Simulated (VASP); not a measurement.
OSZICAR of a VASP run on MgF2 (space group P4_2/mnm):

File OSZICAR:
```
       N       E                     dE             d eps       ncg     rms          rms(c)
DAV:   1    -0.123530380116E+03   -0.12353E+03   -0.16282E+04   264   0.122E+03
DAV:   2    -0.317186892593E+03   -0.19366E+03   -0.18276E+03   304   0.303E+02
DAV:   3    -0.324212433253E+03   -0.70255E+01   -0.70148E+01   276   0.620E+01
DAV:   4    -0.324250385942E+03   -0.37953E-01   -0.37946E-01   268   0.518E+00
DAV:   5    -0.416689415910E+02    0.28258E+03   -0.14095E+00   260   0.970E+00    0.109E+01
DAV:   6    -0.378753277895E+02    0.37936E+01   -0.11598E+01   260   0.266E+01    0.326E+00
DAV:   7    -0.380812385473E+02   -0.20591E+00   -0.12453E+00   260   0.770E+00    0.282E+00
DAV:   8    -0.380435752705E+02    0.37663E-01   -0.29128E-02   272   0.186E+00    0.154E+00
DAV:   9    -0.380275360003E+02    0.16039E-01   -0.26418E-02   264   0.164E+00    0.744E-01
DAV:  10    -0.380235757594E+02    0.39602E-02   -0.19957E-03   268   0.516E-01    0.420E-01
DAV:  11    -0.380219349719E+02    0.16408E-02   -0.57662E-04   276   0.222E-01    0.257E-01
DAV:  12    -0.380214024904E+02    0.53248E-03   -0.25459E-04   276   0.139E-01    0.158E-01
DAV:  13    -0.380212274035E+02    0.17509E-03   -0.73564E-05   276   0.881E-02    0.953E-02
DAV:  14    -0.380211688727E+02    0.58531E-04   -0.26386E-05   264   0.570E-02    0.565E-02
DAV:  15    -0.380211498108E+02    0.19062E-04   -0.96445E-06   264   0.344E-02    0.337E-02
DAV:  16    -0.380211436969E+02    0.61139E-05   -0.34963E-06   212   0.203E-02    0.203E-02
DAV:  17    -0.380211417618E+02    0.19352E-05   -0.13483E-06   156   0.128E-02    0.123E-02
DAV:  18    -0.380211411538E+02    0.60792E-06   -0.54921E-07   132   0.819E-03
   1 F= -.38021141E+02 E0= -.38021141E+02  d E =-.166408E-17
```

Question: Which electronic solver shows in the log?

Answer: It is blocked Davidson (ALGO = Normal, or the opening steps of other solvers). The INCAR had ALGO = Normal.

Question: Can the final energy be trusted as converged?

Answer: The run converged. It stopped with EDIFF = 1E-6, NELM = 100 (B3LYP hybrid, plane waves, VASP's PBE PAW potentials (set 64)).

The structure comes from a computed database's MgF2 entry; how it stands against other phases isn't given here. The cell was not relaxed at this level. The k-mesh is coarse (spacing up to 1.03 per Å, 2π included), so the numbers may not be converged in it. The run is one of a series of settings (AEXX = 0.2, AGGAC = 0.81, AGGAX = 0.72, ALDAC = 0.19, GGA = B3, HFRCUT = -1, ISYM = 3, LHFCALC = .TRUE., PRECFOCK = Fast, KPOINTS 2×2×2 Γ-centred mesh against the base run), some of them coarse on purpose.
